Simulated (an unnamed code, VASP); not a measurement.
## One calculation of YCl3, two programs

```
Y Cl
1.0
     6.86425    0.00000    0.00000
    -3.43213    5.94462    0.00000
     0.00000    0.00000   32.00000
Y Cl
2 6
Direct
  0.33333 0.66667 0.50000
  0.66667 0.33333 0.50000
  0.36571 0.00000 0.54660
  0.00000 0.36571 0.54660
  0.63429 0.63429 0.54660
  0.63429 0.00000 0.45340
  0.00000 0.63429 0.45340
  0.36571 0.36571 0.45340
```

The cell was built by a generator and needn't be a form met in nature.

Alike in both runs: functional PBE; dispersion D3(BJ); k mesh 3 × 3 × 1; occupations gaussian, width 0.1 eV; no spin polarisation.

The unnamed code relaxed the structure, and its values are those at the end. VASP's run is a single point on that final structure, the one shown.

```csv
,VASP,unnamed code
version,VASP 6.6.1,unnamed code
potentials or method,"VASP PAW PBE potentials, release 64 (Y_sv, Cl)","scalar-relativistic, plane waves, PAW"
plane-wave cutoff (eV),520,420
valence electrons in the cell,64,64
```

VASP gave:

| Item | Value |
| --- | --- |
| gap on the k mesh at the Fermi level (eV) | 5.08 |
| least direct gap on the mesh (eV) | 5.13 |
| rms of the force components (eV/Å) | 0.004 |

Q: Which values does the unnamed code return?

A: gap on the k mesh at the Fermi level (eV): 5.07; least direct gap on the mesh (eV): 5.12; rms of the force components (eV/Å): 0.005.

The functional is the same, so the differences come from potentials, cutoffs and numerics.

Expect the measured gap to be larger: semilocal functionals such as PBE lack the derivative discontinuity.

Cost of the runs:

|  | unnamed code | VASP |
| --- | --- | --- |
| wall time | 29 s | not given |
| run on | 2 threads | 1 core |
| processor | not recorded | Intel Xeon 6975P-C (Granite Rapids) |
| launch command | `dft run input.yaml --threads 2 --pin off --max-ram 6144MiB --backend cpu --events-out ev --progress --plain --runs-dir out` | `mpirun -np 1 vasp_std > vasp.out` |

Each time is that of a single run on a shared host, so it is rough. The unnamed code's time covers its whole relaxation, of 6 steps. The unnamed code was a development build.
